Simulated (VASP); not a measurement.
Level of theory: PBE GGA, VASP's PBE PAW potentials (set 64) (plane waves; VASP 6.6.1).

The input files of a VASP run:

### KPOINTS
```
Automatic mesh
0
Gamma
1 1 1
0 0 0
```

**INCAR**
```
! general
SYSTEM      = Os
PREC        = Normal
ENCUT       = 300
LREAL       = Auto   ! projection in real space or not
ISYM        = 0

! electronic loop
EDIFF       = 1E-5   ! SCF stop (eV)
NELM        = 100   ! most electronic steps
NELMIN      = 4
ALGO        = Fast

! smearing
ISMEAR      = -1
SIGMA       = 0.0431   ! width (eV)

! functional
GGA         = PE

! ions
IBRION      = 0
NSW         = 50   ! most ionic steps
ISIF        = 2
POTIM       = 1   ! step
TEBEG       = 500
TEEND       = 500
MDALGO      = 2
SMASS       = 1
RANDOM_SEED = 131471 0 0

! output
LWAVE       = .False.
LCHARG      = .False.
```

**POSCAR**
```
Os
1.0
  2.7300000000  -4.7284980000   0.0000000000
  2.7300000000   4.7284980000   0.0000000000
  0.0000000000   0.0000000000   8.6400000000
Os
16
Cart
  1.3650000000   0.7880893047   1.0800000000
  1.3650000000   0.7880893047   5.4000000000
  2.7300000000   3.1523383047   1.0800000000
  2.7300000000   3.1523383047   5.4000000000
  2.7300000000  -1.5761596953   1.0800000000
  2.7300000000  -1.5761596953   5.4000000000
  4.0950000000   0.7880893047   1.0800000000
  4.0950000000   0.7880893047   5.4000000000
  1.3650000000  -0.7880893047   3.2400000000
  1.3650000000  -0.7880893047   7.5600000000
  2.7300000000   1.5761596953   3.2400000000
  2.7300000000   1.5761596953   7.5600000000
  2.7300000000  -3.1523383047   3.2400000000
  2.7300000000  -3.1523383047   7.5600000000
  4.0950000000  -0.7880893047   3.2400000000
  4.0950000000  -0.7880893047   7.5600000000
```

POTCAR, in this order: Os (PBE.64 set). Program: vasp_gam.

The run wrote:

OSZICAR:
```
...
       N       E                     dE             d eps       ncg     rms          rms(c)
DAV:   1    -0.160251535839E+03    0.16707E-01   -0.86375E-04   292   0.152E-01    0.207E-02
RMM:   2    -0.160251541038E+03   -0.51993E-05   -0.84664E-05   136   0.442E-02    0.226E-02
RMM:   3    -0.160251538171E+03    0.28677E-05   -0.22837E-05    99   0.181E-02    0.117E-02
RMM:   4    -0.160251537184E+03    0.98670E-06   -0.64578E-06    86   0.118E-02
     36 T=   167. E= -.15998920E+03 F= -.16025154E+03 E0= -.16016012E+03  EK= 0.32295E+00 SP= -.13E+00 SK= 0.65E-01
       N       E                     dE             d eps       ncg     rms          rms(c)
DAV:   1    -0.160236382690E+03    0.15155E-01   -0.48855E-04   240   0.143E-01    0.238E-02
RMM:   2    -0.160236386282E+03   -0.35918E-05   -0.79053E-05   137   0.437E-02    0.145E-02
RMM:   3    -0.160236387430E+03   -0.11478E-05   -0.24965E-05    95   0.166E-02    0.894E-03
RMM:   4    -0.160236387637E+03   -0.20740E-06   -0.97001E-06    85   0.123E-02
     37 T=   161. E= -.15998919E+03 F= -.16023639E+03 E0= -.16014516E+03  EK= 0.31207E+00 SP= -.14E+00 SK= 0.74E-01
       N       E                     dE             d eps       ncg     rms          rms(c)
DAV:   1    -0.160222850784E+03    0.13537E-01   -0.87970E-04   288   0.146E-01    0.172E-02
RMM:   2    -0.160222855638E+03   -0.48533E-05   -0.89163E-05   134   0.426E-02    0.195E-02
RMM:   3    -0.160222854245E+03    0.13928E-05   -0.25775E-05   100   0.180E-02    0.995E-03
RMM:   4    -0.160222853636E+03    0.60881E-06   -0.64522E-06    85   0.114E-02
     38 T=   156. E= -.15998919E+03 F= -.16022285E+03 E0= -.16013179E+03  EK= 0.30292E+00 SP= -.15E+00 SK= 0.84E-01
       N       E                     dE             d eps       ncg     rms          rms(c)
DAV:   1    -0.160210977291E+03    0.11877E-01   -0.62917E-04   284   0.139E-01    0.237E-02
RMM:   2    -0.160210980063E+03   -0.27721E-05   -0.81488E-05   138   0.442E-02    0.167E-02
RMM:   3    -0.160210979661E+03    0.40215E-06   -0.21432E-05    96   0.175E-02    0.105E-02
RMM:   4    -0.160210979069E+03    0.59201E-06   -0.64506E-06    85   0.116E-02
     39 T=   152. E= -.15998918E+03 F= -.16021098E+03 E0= -.16012010E+03  EK= 0.29559E+00 SP= -.17E+00 SK= 0.94E-01
       N       E                     dE             d eps       ncg     rms          rms(c)
DAV:   1    -0.160200797127E+03    0.10183E-01   -0.58987E-04   260   0.142E-01    0.204E-02
RMM:   2    -0.160200800757E+03   -0.36303E-05   -0.89247E-05   143   0.425E-02    0.188E-02
RMM:   3    -0.160200799838E+03    0.91982E-06   -0.25575E-05    96   0.192E-02    0.108E-02
RMM:   4    -0.160200799316E+03    0.52202E-06   -0.74637E-06    85   0.123E-02
     40 T=   150. E= -.15998918E+03 F= -.16020080E+03 E0= -.16011009E+03  EK= 0.29010E+00 SP= -.18E+00 SK= 0.10E+00
       N       E                     dE             d eps       ncg     rms          rms(c)
DAV:   1    -0.160192336639E+03    0.84632E-02   -0.71040E-04   220   0.139E-01    0.255E-02
RMM:   2    -0.160192339690E+03   -0.30508E-05   -0.83903E-05   146   0.448E-02    0.161E-02
RMM:   3    -0.160192339791E+03   -0.10186E-06   -0.20654E-05    95   0.169E-02    0.591E-03
RMM:   4    -0.160192340253E+03   -0.46170E-06   -0.70693E-06    85   0.106E-02
     41 T=   148. E= -.15998918E+03 F= -.16019234E+03 E0= -.16010184E+03  EK= 0.28651E+00 SP= -.20E+00 SK= 0.12E+00
       N       E                     dE             d eps       ncg     rms          rms(c)
DAV:   1    -0.160185602802E+03    0.67370E-02   -0.47622E-04   224   0.144E-01    0.213E-02
RMM:   2    -0.160185610735E+03   -0.79326E-05   -0.13188E-04   156   0.461E-02    0.170E-02
RMM:   3    -0.160185612315E+03   -0.15802E-05   -0.50254E-05   113   0.193E-02    0.108E-02
RMM:   4    -0.160185612289E+03    0.25763E-07   -0.10605E-05    85   0.128E-02
     42 T=   147. E= -.15998917E+03 F= -.16018561E+03 E0= -.16009529E+03  EK= 0.28486E+00 SP= -.22E+00 SK= 0.13E+00
       N       E                     dE             d eps       ncg     rms          rms(c)
DAV:   1    -0.160180614087E+03    0.49982E-02   -0.98692E-04   300   0.143E-01    0.230E-02
RMM:   2    -0.160180616749E+03   -0.26615E-05   -0.84736E-05   139   0.444E-02    0.148E-02
RMM:   3    -0.160180616850E+03   -0.10077E-06   -0.22549E-05    98   0.150E-02    0.587E-03
RMM:   4    -0.160180617198E+03   -0.34813E-06   -0.58424E-06    83   0.925E-03
     43 T=   147. E= -.15998917E+03 F= -.16018062E+03 E0= -.16009051E+03  EK= 0.28518E+00 SP= -.23E+00 SK= 0.14E+00
       N       E                     dE             d eps       ncg     rms          rms(c)
DAV:   1    -0.160177340746E+03    0.32761E-02   -0.74835E-04   268   0.151E-01    0.186E-02
RMM:   2    -0.160177341688E+03   -0.94242E-06   -0.62801E-05   135   0.421E-02    0.133E-02
RMM:   3    -0.160177341643E+03    0.44821E-07   -0.14186E-05    90   0.147E-02    0.559E-03
RMM:   4    -0.160177341965E+03   -0.32152E-06   -0.52858E-06    83   0.884E-03
     44 T=   148. E= -.15998916E+03 F= -.16017734E+03 E0= -.16008743E+03  EK= 0.28751E+00 SP= -.25E+00 SK= 0.15E+00
       N       E                     dE             d eps       ncg     rms          rms(c)
DAV:   1    -0.160175765461E+03    0.15762E-02   -0.53220E-04   236   0.144E-01    0.261E-02
RMM:   2    -0.160175767531E+03   -0.20700E-05   -0.76863E-05   145   0.454E-02    0.149E-02
RMM:   3    -0.160175767762E+03   -0.23069E-06   -0.20800E-05    95   0.150E-02    0.466E-03
RMM:   4    -0.160175768190E+03   -0.42851E-06   -0.58149E-06    84   0.848E-03
     45 T=   151. E= -.15998916E+03 F= -.16017577E+03 E0= -.16008609E+03  EK= 0.29186E+00 SP= -.27E+00 SK= 0.17E+00
       N       E                     dE             d eps       ncg     rms          rms(c)
DAV:   1    -0.160175844973E+03   -0.77212E-04   -0.52787E-04   208   0.150E-01    0.205E-02
RMM:   2    -0.160175852050E+03   -0.70771E-05   -0.12351E-04   146   0.428E-02    0.159E-02
RMM:   3    -0.160175852657E+03   -0.60676E-06   -0.38594E-05   110   0.184E-02    0.870E-03
RMM:   4    -0.160175853353E+03   -0.69574E-06   -0.11847E-05    88   0.114E-02
     46 T=   154. E= -.15998916E+03 F= -.16017585E+03 E0= -.16008641E+03  EK= 0.29823E+00 SP= -.29E+00 SK= 0.18E+00
       N       E                     dE             d eps       ncg     rms          rms(c)
DAV:   1    -0.160177554752E+03   -0.17021E-02   -0.78338E-04   304   0.150E-01    0.203E-02
RMM:   2    -0.160177557751E+03   -0.29985E-05   -0.84514E-05   127   0.409E-02    0.130E-02
RMM:   3    -0.160177557731E+03    0.19537E-07   -0.20448E-05    95   0.143E-02    0.543E-03
RMM:   4    -0.160177558046E+03   -0.31435E-06   -0.55052E-06    82   0.853E-03
     47 T=   158. E= -.15998915E+03 F= -.16017756E+03 E0= -.16008839E+03  EK= 0.30664E+00 SP= -.32E+00 SK= 0.20E+00
       N       E                     dE             d eps       ncg     rms          rms(c)
DAV:   1    -0.160180817855E+03   -0.32601E-02   -0.87985E-04   296   0.161E-01    0.144E-02
RMM:   2    -0.160180819965E+03   -0.21107E-05   -0.66933E-05   120   0.394E-02    0.114E-02
RMM:   3    -0.160180820625E+03   -0.65927E-06   -0.17437E-05    92   0.137E-02    0.568E-03
RMM:   4    -0.160180820977E+03   -0.35239E-06   -0.57097E-06    83   0.856E-03
     48 T=   164. E= -.15998915E+03 F= -.16018082E+03 E0= -.16009192E+03  EK= 0.31708E+00 SP= -.34E+00 SK= 0.21E+00
       N       E                     dE             d eps       ncg     rms          rms(c)
DAV:   1    -0.160185564259E+03   -0.47436E-02   -0.65361E-04   228   0.158E-01    0.242E-02
RMM:   2    -0.160185565928E+03   -0.16685E-05   -0.68021E-05   127   0.422E-02    0.147E-02
RMM:   3    -0.160185566999E+03   -0.10712E-05   -0.22369E-05    97   0.142E-02    0.447E-03
RMM:   4    -0.160185567523E+03   -0.52430E-06   -0.59647E-06    85   0.823E-03
     49 T=   170. E= -.15998915E+03 F= -.16018557E+03 E0= -.16009697E+03  EK= 0.32955E+00 SP= -.36E+00 SK= 0.23E+00
       N       E                     dE             d eps       ncg     rms          rms(c)
DAV:   1    -0.160191705974E+03   -0.61390E-02   -0.61472E-04   248   0.164E-01    0.189E-02
RMM:   2    -0.160191708871E+03   -0.28973E-05   -0.88262E-05   135   0.406E-02    0.148E-02
RMM:   3    -0.160191709398E+03   -0.52711E-06   -0.25224E-05    97   0.169E-02    0.710E-03
RMM:   4    -0.160191710168E+03   -0.76976E-06   -0.95889E-06    87   0.989E-03
     50 T=   177. E= -.15998914E+03 F= -.16019171E+03 E0= -.16010343E+03  EK= 0.34401E+00 SP= -.39E+00 SK= 0.24E+00
```

### OUTCAR
```
------------------------ aborting loop because EDIFF is reached ----------------------------------------
  FORCE on cell =-STRESS in cart. coord.  units (eV):
  Direction    XX          YY          ZZ          XY          YZ          ZX
  --------------------------------------------------------------------------------------
  Total        3.2091545      9.3473390     75.1687545     -2.5130178     -0.6520027     -1.6169590
  in kB       23.0500365     67.1380895    539.9062337    -18.0499725     -4.6830673    -11.6139512
  external PRESSURE =     210.0314532 kB  Pullay stress =       0.0000000 kB
  kinetic pressure (ideal gas correction) =      1.61 kB
  total pressure  =    211.64 kB
  Total+kin.    23.955      68.200     542.774     -18.160      -4.310     -11.769
  volume of cell :      223.06
      direct lattice vectors                 reciprocal lattice vectors
     2.730000000 -4.728498000  0.000000000     0.183150183 -0.105741823  0.000000000
     2.730000000  4.728498000  0.000000000     0.183150183  0.105741823  0.000000000
     0.000000000  0.000000000  8.640000000     0.000000000  0.000000000  0.115740741
 POSITION                                       TOTAL-FORCE (eV/Angst)
 -----------------------------------------------------------------------------------
      1.39921      0.83843      1.08990        -0.502450     -0.709458     -0.322236
      1.28250      0.65333      5.37607         0.853439      2.308755     -0.439560
      2.64821      3.16731      1.09068         1.738736      0.689838     -0.226437
      2.83038      3.11125      5.41047        -1.565452      0.442475     -0.310524
      2.73347     -1.56054      1.04023         0.353808      0.128685      0.753103
      2.69158     -1.64994      5.42253         1.318739      0.424198     -0.766038
      4.08350      0.83237      1.08458        -0.534005     -0.848753     -0.355523
      4.09121      0.86760      5.42058        -0.259596     -1.706833     -0.525108
      1.44650     -0.82380      3.22788        -1.270991      0.029860     -0.872279
      1.42797     -0.76050      7.58407        -1.712227     -0.373273      1.096931
      2.70683      1.57495      3.24809         0.055738     -0.206419      0.143042
      2.73134      1.61557      7.50895        -0.685473     -0.648144      0.879703
      2.68966     -3.16090      3.17956         1.150577      0.138805      0.268676
      2.73227     -3.12492      7.58140         0.494387     -0.796396      0.443530
      4.13475     -0.79375      3.36084        -0.641292      0.385816     -0.327895
      4.05062     -0.78647      7.49417         1.206207      0.735069      0.559775
 -----------------------------------------------------------------------------------
    total drift:                                0.000145     -0.005775     -0.000838
  FREE ENERGIE OF THE ION-ELECTRON SYSTEM (eV)
  ---------------------------------------------------
  free  energy   TOTEN  =      -160.1917101681 eV

  energy  without entropy=     -160.0151486129  energy(sigma->0) =     -160.10342939
  ENERGY OF THE ELECTRON-ION-THERMOSTAT SYSTEM (eV)
  ---------------------------------------------------
% ion-electron   TOTEN  =      -160.191710  see above
  kinetic energy EKIN   =         0.344013
  kin. lattice  EKIN_LAT=         0.000000  (temperature  177.43 K)
  nose potential ES     =        -0.385190
  nose kinetic   EPS    =         0.243744
  ---------------------------------------------------
  total energy   ETOTAL =      -159.989143 eV
```
(Selected blocks of OUTCAR.)

### CONTCAR
```
Os
   1.00000000000000
     2.7300000000000000   -4.7284980000000001    0.0000000000000000
     2.7300000000000000    4.7284980000000001    0.0000000000000000
     0.0000000000000000    0.0000000000000000    8.6400000000000006
  Os
    16
Direct
     0.1676091733759826    0.3449237058214755    0.1261457697552040
     0.1658061412606067    0.3039754105032553    0.6222307716397667
     0.1501030096649622    0.8199365806871031    0.1262361096382896
     0.1893954981205473    0.8473735130289556    0.6262122088560366
     0.6656492141012375    0.3356211340991949    0.1203964646185371
     0.6674312255141421    0.3184965515672112    0.6276082151586199
     0.6598767666869195    0.8359092105256729    0.1255296662715027
     0.6575641176597673    0.8410482696371598    0.6273821109454060
     0.3520373147378550    0.1778162991733157    0.3735974997843881
     0.3419486288432337    0.1811157442387779    0.8777853951626786
     0.3292183439758348    0.6622948897251708    0.3759366298768122
     0.3294113525647323    0.6710782350805059    0.8690919812633129
     0.8268511927275237    0.1583723965880704    0.3680044756224697
     0.8308504073694029    0.1699808276171509    0.8774766307272641
     0.8412129133551476    0.6733480450248350    0.3889857801861955
     0.8250347000421056    0.6587091866821460    0.8673802904935162
```

The Γ point alone is far too coarse for a metal in a cell of 16 atoms: the energies, the forces and the very uneven stress (540 kB along z, 23 and 67 kB in the plane) are not those of real hcp Os. The 50 steps are also too few to equilibrate at the 500 K set. At this cut-off the stress carries a Pulay error as well, which pulls relaxed volumes low.

The cell is a supercell, built from Os (hcp). Its lattice is the typed one, not relaxed at this level.
